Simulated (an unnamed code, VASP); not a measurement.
**Cross-check of SiC between VASP and the unnamed code**

Aim: how closely do two programs agree when they are given the same cell, functional and k mesh? The cell is taken from a series of runs on this material, whose earlier steps may have relaxed, scaled, displaced or heated it; both programs get it as it stands.

Calculated with the unnamed code; plane waves, with VASP 6.6.1 beside it; r2SCAN.

## Step 1: The starting structure

The structure is hexagonal, space group P6_3mc (No. 186). The conventional cell has a = 3.080 Å, b = 3.080 Å, c = 20.118 Å, α = 90.00°, β = 90.00°, γ = 120.00°. Si has 4 C at 1.89 Å nearest. Nearest to Si lie 4 C at 1.89 Å. C has 4 Si at 1.89 Å nearest. C has 4 Si at 1.89 Å nearest. Farther neighbours are not listed.

Structure file:

```cif
data_structure
_symmetry_space_group_name_H-M 'P6_3mc'
_symmetry_Int_Tables_number 186
_cell_length_a 3.0800
_cell_length_b 3.0800
_cell_length_c 20.1185
_cell_angle_alpha 90.000
_cell_angle_beta 90.000
_cell_angle_gamma 120.000
_cell_volume 165.28
loop_
_atom_site_label
_atom_site_type_symbol
_atom_site_symmetry_multiplicity
_atom_site_Wyckoff_symbol
_atom_site_fract_x
_atom_site_fract_y
_atom_site_fract_z
_atom_site_occupancy
Si1 Si 2 b 0.33333 0.66667 0.00000 1
Si2 Si 2 b 0.66667 0.33333 0.12500 1
Si3 Si 2 a 0.00000 0.00000 0.25000 1
Si4 Si 2 b 0.33333 0.66667 0.37500 1
C1 C 2 b 0.33333 0.66667 0.09375 1
C2 C 2 b 0.66667 0.33333 0.21875 1
C3 C 2 a 0.00000 0.00000 0.34375 1
C4 C 2 b 0.33333 0.66667 0.46875 1
```

## Step 2: VASP: relaxation of cell and atoms, r2SCAN

The relaxed volume is the usual yardstick between codes: in a stiff, nearly cubic crystal its relative difference is about their pressure difference at one cell divided by the bulk modulus.

Lines of VASP's logs that name or quote its potential files are left out.

INCAR reads:

```
SYSTEM = SiC
PREC = Accurate
ENCUT = 660
EDIFF = 1E-07
NELM = 120
ISMEAR = -1
SIGMA = 0.02
LREAL = .FALSE.
ALGO = Normal
METAGGA = R2SCAN
LASPH = .TRUE.
NBANDS = 48
LORBIT = 11
LWAVE = .FALSE.
LCHARG = .FALSE.
ISIF = 3
IBRION = 2
NSW = 80
EDIFFG = -0.005
GGA_COMPAT = .FALSE.
NELMIN = 4
EFERMI = MIDGAP
LMIXTAU = .TRUE.
KPAR = 4
```

POSCAR reads:

```
SiC
1.0
    3.0800000000      0.0000000000      0.0000000000
   -1.5400000000      2.6673582400      0.0000000000
    0.0000000000      0.0000000000     20.1184757500
Si C
8 8
Direct
    0.3333333433      0.6666666767      0.0000000000
    0.6666666767      0.3333333433      0.1250000000
    0.0000000100      0.0000000100      0.2500000000
    0.3333333433      0.6666666767      0.3750000000
    0.6666666767      0.3333333433      0.5000000000
    0.3333333433      0.6666666767      0.6250000000
    0.0000000100      0.0000000100      0.7500000000
    0.6666666767      0.3333333433      0.8750000000
    0.3333333433      0.6666666767      0.0937500000
    0.6666666767      0.3333333433      0.2187500000
    0.0000000100      0.0000000100      0.3437500000
    0.3333333433      0.6666666767      0.4687500000
    0.6666666767      0.3333333433      0.5937500000
    0.3333333433      0.6666666767      0.7187500000
    0.0000000100      0.0000000100      0.8437500000
    0.6666666767      0.3333333433      0.9687500000
```

KPOINTS reads:

```
Automatic mesh
0
Gamma
12 12 2
0 0 0
```

Potentials, in the order of the species: Si and C (PBE family, release 64).

On the command line:

```console
$ mpirun -np 4 vasp_std
```

Numbers of over 12 decimals in the logs are rounded to 6 here.

The log of the run:

```text
[banner, memory and clock lines left out]
running    4 mpi-ranks, on    1 nodes
 distrk:  each k-point on    1 cores,    4 groups
 distr:  one band on    1 cores,    1 groups

 POSCAR found type information on POSCAR SiC
 POSCAR found :  2 types and      16 ions
|                                                                             |
|               ----> ADVICE to this user running VASP <----                  |
|                                                                             |
|     You enforced a specific xc type in the INCAR file but a different       |
|     [... a line on the potential file left out ...]
|     I HOPE YOU KNOW WHAT YOU ARE DOING!                                     |
|                                                                             |

 LDA part: xc-table for (None), standard interpolation
 POSCAR, INCAR and KPOINTS ok, starting setup
 FFT: planning ... GRIDC
 FFT: planning ... GRID_SOFT
 FFT: planning ... GRID
 WAVECAR not read
 entering main loop
       N       E                     dE             d eps       ncg     rms          rms(c)
DAV:   1     0.173551840158E+03    0.17355E+03   -0.34777E+04  3648   0.151E+03
DAV:   2    -0.158931139906E+03   -0.33248E+03   -0.31206E+03  4664   0.242E+02
DAV:   3    -0.178328231429E+03   -0.19397E+02   -0.19242E+02  4688   0.541E+01
DAV:   4    -0.178637868158E+03   -0.30964E+00   -0.30881E+00  4672   0.769E+00
DAV:   5    -0.178644255013E+03   -0.63869E-02   -0.63817E-02  4584   0.107E+00    0.260E+01
DAV:   6    -0.163704305970E+03    0.14940E+02   -0.40750E+01  4456   0.214E+01    0.146E+01
DAV:   7    -0.159144818170E+03    0.45595E+01   -0.32404E+00  4728   0.760E+00    0.575E+00
DAV:   8    -0.164490985057E+03   -0.53462E+01   -0.12973E+00  4024   0.619E+00    0.406E+00
DAV:   9    -0.162298940702E+03    0.21920E+01   -0.35318E-01  4224   0.322E+00    0.188E+00
DAV:  10    -0.155626038232E+03    0.66729E+01   -0.67313E-01  3720   0.402E+00    0.620E-01
DAV:  11    -0.154276997169E+03    0.13490E+01   -0.46708E-02  4280   0.138E+00    0.387E-01
DAV:  12    -0.154720330438E+03   -0.44333E+00   -0.48777E-01  3936   0.414E+00    0.196E-01
DAV:  13    -0.153072771996E+03    0.16476E+01   -0.32229E-01  3760   0.359E+00    0.424E-01
DAV:  14    -0.152972250722E+03    0.10052E+00   -0.17056E-02  4160   0.967E-01    0.280E-01
[...]
DAV:  32    -0.154654003788E+03    0.41006E-05   -0.22893E-05  4360   0.216E-02    0.216E-02
DAV:  33    -0.154654036875E+03   -0.33087E-04   -0.58634E-06  3824   0.183E-02    0.142E-02
DAV:  34    -0.154654053405E+03   -0.16530E-04   -0.49702E-06  4304   0.123E-02    0.319E-03
DAV:  35    -0.154654057117E+03   -0.37121E-05   -0.97936E-07  4256   0.588E-03    0.241E-03
DAV:  36    -0.154654058721E+03   -0.16038E-05   -0.42434E-07  3768   0.410E-03    0.187E-03
DAV:  37    -0.154654059427E+03   -0.70624E-06   -0.10134E-07  2624   0.195E-03    0.216E-03
DAV:  38    -0.154654058856E+03    0.57094E-06   -0.70709E-08  2152   0.141E-03    0.282E-03
DAV:  39    -0.154654058818E+03    0.38019E-07   -0.45464E-08  2096   0.131E-03
   1 F= -.15465406E+03 E0= -.15465406E+03  d E =-.154654E+03
[... from here on, the cycles between the ionic steps are left out ...]
   2 F= -.15465401E+03 E0= -.15465401E+03  d E =0.469079E-04
   3 F= -.15465547E+03 E0= -.15465547E+03  d E =-.140728E-02
   4 F= -.15465564E+03 E0= -.15465564E+03  d E =-.175483E-03
   5 F= -.15465564E+03 E0= -.15465564E+03  d E =-.175494E-03
   6 F= -.15465568E+03 E0= -.15465568E+03  d E =-.431412E-04
   7 F= -.15465568E+03 E0= -.15465568E+03  d E =-.432973E-04
 curvature:  -0.55 expect dE=-0.669E-05 dE for cont linesearch -0.444E-09
 trial: gam= 0.12055 g(F)=  0.692E-05 g(S)=  0.528E-05 ort = 0.319E-06 (trialstep = 0.893E+00)
 search vector abs. value=  0.141E-04
 bond charge predicted
       N       E                     dE             d eps       ncg     rms          rms(c)
DAV:   1    -0.154655685725E+03   -0.81386E-06   -0.42862E-04  3792   0.956E-02    0.107E-02
DAV:   2    -0.154655684531E+03    0.11939E-05   -0.14854E-05  4752   0.176E-02    0.645E-03
DAV:   3    -0.154655685150E+03   -0.61875E-06   -0.14749E-06  4688   0.616E-03    0.297E-03
DAV:   4    -0.154655684840E+03    0.30969E-06   -0.55394E-07  4592   0.370E-03    0.137E-03
DAV:   5    -0.154655685587E+03   -0.74739E-06   -0.15395E-07  2720   0.229E-03    0.805E-04
DAV:   6    -0.154655685789E+03   -0.20141E-06   -0.58415E-08  2464   0.132E-03    0.404E-04
DAV:   7    -0.154655685996E+03   -0.20734E-06   -0.23083E-08  2216   0.805E-04    0.204E-04
DAV:   8    -0.154655686120E+03   -0.12359E-06   -0.13651E-08  2112   0.745E-04    0.147E-04
DAV:   9    -0.154655686152E+03   -0.32127E-07   -0.31211E-09  2072   0.315E-04
   8 F= -.15465569E+03 E0= -.15465569E+03  d E =-.126602E-05
 trial-energy change:   -0.000001  1 .order   -0.000001   -0.000011    0.000008
 step:   0.5030(harm=  0.5030)  dis= 0.00010  next Energy=  -154.655688 (dE=-0.308E-05)
 reached required accuracy - stopping structural energy minimisation
```

Parts of OUTCAR (step 2):

```text
ion  position               nearest neighbor table
   1  0.333  0.667  0.000-  16 1.89  16 1.89   9 1.89  16 1.89   2 3.08   8 3.08   8 3.08   2 3.08
                             8 3.08   2 3.08
   2  0.667  0.333  0.125-   9 1.89   9 1.89  10 1.89   9 1.89   1 3.08   3 3.08   1 3.08   3 3.08
                             3 3.08   1 3.08
   3  0.000  0.000  0.250-  10 1.89  10 1.89  10 1.89  11 1.89   4 3.08   2 3.08   2 3.08   4 3.08
                             2 3.08   4 3.08
   4  0.333  0.667  0.375-  11 1.89  11 1.89  11 1.89  12 1.89   5 3.08   3 3.08   3 3.08   5 3.08
                             3 3.08   5 3.08
   5  0.667  0.333  0.500-  12 1.89  12 1.89  13 1.89  12 1.89   6 3.08   4 3.08   4 3.08   6 3.08
                             6 3.08   4 3.08
   6  0.333  0.667  0.625-  13 1.89  13 1.89  14 1.89  13 1.89   5 3.08   7 3.08   5 3.08   7 3.08
                             7 3.08   5 3.08
   7  0.000  0.000  0.750-  14 1.89  14 1.89  14 1.89  15 1.89   6 3.08   8 3.08   6 3.08   8 3.08
                             8 3.08   6 3.08
   8  0.667  0.333  0.875-  15 1.89  15 1.89  15 1.89  16 1.89   1 3.08   7 3.08   1 3.08   7 3.08
                             7 3.08   1 3.08
   9  0.333  0.667  0.094-   2 1.89   2 1.89   1 1.89   2 1.89
  10  0.667  0.333  0.219-   3 1.89   3 1.89   3 1.89   2 1.89
  11  0.000  0.000  0.344-   4 1.89   4 1.89   4 1.89   3 1.89
  12  0.333  0.667  0.469-   5 1.89   5 1.89   4 1.89   5 1.89
  13  0.667  0.333  0.594-   6 1.89   6 1.89   5 1.89   6 1.89
  14  0.333  0.667  0.719-   7 1.89   7 1.89   7 1.89   6 1.89
  15  0.000  0.000  0.844-   8 1.89   8 1.89   8 1.89   7 1.89
  16  0.667  0.333  0.969-   1 1.89   1 1.89   8 1.89   1 1.89

  LATTYP: Found a hexagonal cell.
 ALAT       =     3.0800000000
 C/A-ratio  =     6.5319726461

 Subroutine GETGRP returns: Found 12 space group operations
 (whereof  6 operations were pure point group operations)

The static configuration has the point symmetry C_3v.
 The point group associated with its full space group is C_6v.

 Found     38 irreducible k-points:

   k-points           NKPTS =     38   k-points in BZ     NKDIM =     38   number of bands    NBANDS=     48

   dimension x,y,z NGX =    28 NGY =   28 NGZ =  180
   dimension x,y,z NGXF=    56 NGYF=   56 NGZF=  360

   ENCUT  =  660.0 eV  48.51 Ry    6.96 a.u.   6.45  6.45 42.14*2*pi/ulx,y,z

   NELECT =      64.0000    total number of electrons

 k-points in reciprocal lattice and weights: Automatic mesh
   0.00000000  0.00000000  0.00000000       0.003
   0.08333333 -0.00000000  0.00000000       0.021
   0.16666667 -0.00000000  0.00000000       0.021
   0.25000000 -0.00000000  0.00000000       0.021
   0.33333333 -0.00000000  0.00000000       0.021
   0.41666667 -0.00000000  0.00000000       0.021
   0.50000000 -0.00000000  0.00000000       0.010
   0.08333333  0.08333333  0.00000000       0.021
   0.16666667  0.08333333  0.00000000       0.042
[...]
0.33333333  0.25000000  0.50000000       0.042
   0.33333333  0.33333333  0.50000000       0.007

 average (electrostatic) potential at core
       1 -83.3328       2 -83.2592       3 -83.2626       4 -83.2956       5 -83.3328
       6 -83.2592       7 -83.2626       8 -83.2956       9 -46.6053      10 -46.6135
      11 -46.6399      12 -46.6950      13 -46.6053      14 -46.6135      15 -46.6399
      16 -46.6950

 E-fermi :   9.1243

 k-point     1 :       0.0000    0.0000    0.0000
  band No.  band energies     occupation
    ...
     28       7.8687      2.00000
     29       7.8687      2.00000
     30       8.0242      2.00000
     31       8.0528      2.00000
     32       8.0528      2.00000
     33      13.8621      0.00000
     34      13.9294      0.00000
     35      14.2538      0.00000
     36      14.5220      0.00000
     37      14.7363      0.00000
    ...

 k-point     2 :       0.0833   -0.0000    0.0000
  band No.  band energies     occupation
    ...
     28       7.6105      2.00000
     29       7.7284      2.00000
     30       7.7807      2.00000
     31       7.9473      2.00000
     32       8.0041      2.00000
     33      14.1532      0.00000
     34      14.2549      0.00000
     35      14.4469      0.00000
     36      14.7387      0.00000
     37      14.8377      0.00000
    ...

 k-point     3 :       0.1667   -0.0000    0.0000
  band No.  band energies     occupation
    ...
     28       6.9770      2.00000
     29       7.4709      2.00000
     30       7.5081      2.00000
     31       7.7252      2.00000
     32       7.8101      2.00000
     33      13.3168      0.00000
     34      13.5527      0.00000
     35      13.5700      0.00000
     36      14.0560      0.00000
     37      14.3246      0.00000
    ...

  Total        0.0189378      0.0189378      0.0156325      0.0000000      0.0000000      0.0000000
  in kB        0.1838708      0.1838708      0.1517789      0.0000000      0.0000000      0.0000000
  external PRESSURE =       0.1731735 kB  Pullay stress =       0.0000000 kB

  energy-cutoff  :      660.00
  volume of cell :      165.02
      direct lattice vectors                 reciprocal lattice vectors
     3.077037204  0.000000000  0.000000000     0.324987946  0.187631878  0.000000000
    -1.538518602  2.664792383 -0.000000000     0.000000000  0.375263756  0.000000000
    -0.000000000 -0.000000000 20.124774434     0.000000000  0.000000000  0.049689998

 POSITION                                       TOTAL-FORCE (eV/Angst)
 -----------------------------------------------------------------------------------
      0.00000      1.77653     20.12436         0.000000     -0.000000      0.000224
      1.53852      0.88826      2.51699        -0.000000      0.000000     -0.002924
      0.00000      0.00000      5.03061        -0.000000     -0.000000      0.000283
      0.00000      1.77653      7.54398        -0.000000      0.000000      0.004647
      1.53852      0.88826     10.06198        -0.000000      0.000000      0.000224
      0.00000      1.77653     12.57937         0.000000     -0.000000     -0.002924
      0.00000      0.00000     15.09300         0.000000     -0.000000      0.000283
      1.53852      0.88826     17.60637         0.000000     -0.000000      0.004647
      0.00000      1.77653      1.89158         0.000000     -0.000000      0.002878
      1.53852      0.88826      4.40333         0.000000      0.000000     -0.000690
      0.00000      0.00000      6.91746         0.000000     -0.000000     -0.000592
      0.00000      1.77653      9.43041         0.000000      0.000000     -0.003826
      1.53852      0.88826     11.95396        -0.000000      0.000000      0.002878
      0.00000      1.77653     14.46572        -0.000000     -0.000000     -0.000690
      0.00000      0.00000     16.97985        -0.000000      0.000000     -0.000592
      1.53852      0.88826     19.49280        -0.000000      0.000000     -0.003826
 -----------------------------------------------------------------------------------
    total drift:                               -0.000019     -0.000033      0.002140

  FREE ENERGIE OF THE ION-ELECTRON SYSTEM (eV)
  ---------------------------------------------------
  free  energy   TOTEN  =      -154.6556861519 eV

  energy  without entropy=     -154.6556861519  energy(sigma->0) =     -154.65568615

 reached required accuracy - stopping structural energy minimisation

 total charge
# of ion       s       p       d       tot
------------------------------------------
    1        0.702   0.981   0.000   1.683
    2        0.703   0.979   0.000   1.682
    3        0.702   0.983   0.000   1.685
    4        0.702   0.983   0.000   1.685
    5        0.702   0.981   0.000   1.683
    6        0.703   0.979   0.000   1.682
    7        0.702   0.983   0.000   1.685
    8        0.702   0.983   0.000   1.685
    9        0.849   1.719   0.000   2.568
   10        0.849   1.718   0.000   2.567
   11        0.849   1.719   0.000   2.568
   12        0.849   1.717   0.000   2.566
   13        0.849   1.719   0.000   2.568
   14        0.849   1.718   0.000   2.567
   15        0.849   1.719   0.000   2.568
   16        0.849   1.717   0.000   2.566
--------------------------------------------------
tot         12.411  21.597   0.000  34.008

[... 3 further parts left out ...]
```

CONTCAR:

```
SiC
   1.00000000000000
     3.0770372040699208    0.0000000000000000    0.0000000000000000
    -1.5385186020349604    2.6647923834688760   -0.0000000000000000
    -0.0000000000000000   -0.0000000000000000   20.1247744338411714
  Si              C
     8     8
Direct
     0.3333333432999979    0.6666666766999967    0.9999796052518051
     0.6666666766999967    0.3333333432999979    0.1250690906439507
     0.0000000100000008    0.0000000100000008    0.2499711015214716
     0.3333333432999979    0.6666666766999967    0.3748605733671487
     0.6666666766999967    0.3333333432999979    0.4999796052518050
     0.3333333432999979    0.6666666766999967    0.6250690906439507
     0.0000000100000008    0.0000000100000008    0.7499711015214716
     0.6666666766999967    0.3333333432999979    0.8748605733671488
     0.3333333432999979    0.6666666766999967    0.0939924119810011
     0.6666666766999967    0.3333333432999979    0.2188015002005785
     0.0000000100000008    0.0000000100000008    0.3437286680000153
     0.3333333432999979    0.6666666766999967    0.4685970490340290
     0.6666666766999967    0.3333333432999979    0.5939924119810011
     0.3333333432999979    0.6666666766999967    0.7188015002005785
     0.0000000100000008    0.0000000100000008    0.8437286680000152
     0.6666666766999967    0.3333333432999979    0.9685970490340290
```

The run keeps the 12 symmetry operations of its start, so it cannot find a distortion of lower symmetry.

(Continued in part 2 of 2.)

[Lines on the potential files, build, host, timing and source positions are cut from VASP's logs without a mark.]

[Logs are printed without paths, hosts, clocks, repeated set-up lines and the standing remarks that a program may print on its own settings, such as how far it seeks lower states.]

[Hosts, paths, dates, database ids (printed as entryN), source tags and the programs' standing remarks are cut or masked in the printed files.]

[VASP runs that did not converge can be left out without a line of their own.]
